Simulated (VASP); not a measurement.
Here is the system:

```
Zr
1.0
    1.60347    -2.87428     0.00000
    1.60347     2.87428     0.00000
    0.00000     0.00000     5.07220
Zr
2
Direct
  0.33333   0.66667   0.25000
  0.67760   0.34426   0.75000
```

Calculation: PBE GGA, VASP's PBE PAW potentials (set 64) (plane waves; VASP). Numerical set-up: 400 eV cut-off, 12×12×7 Γ-centred mesh, first-order Methfessel-Paxton smearing of 0.10 eV, potentials Zr_sv.

Task: Which forces act on the atoms, in eV/Å?

Result: 
```json
[
 {"atom": "Zr1", "Fx": "0.037", "Fy": "-0.055", "Fz": "0.000"},
 {"atom": "Zr2", "Fx": "-0.037", "Fy": "0.055", "Fz": "0.000"}
]
```

Task: Give the stress tensor in GPa (positive for a compressed cell).

Result: 
```
 0.64  -0.22   0.00
-0.22  -2.16   0.00
 0.00   0.00   1.68
```
The pressure is its mean diagonal, 0.05 GPa.

The compound is Zr in the hcp structure. The cell was not relaxed at this level, atoms are displaced from their ideal sites.
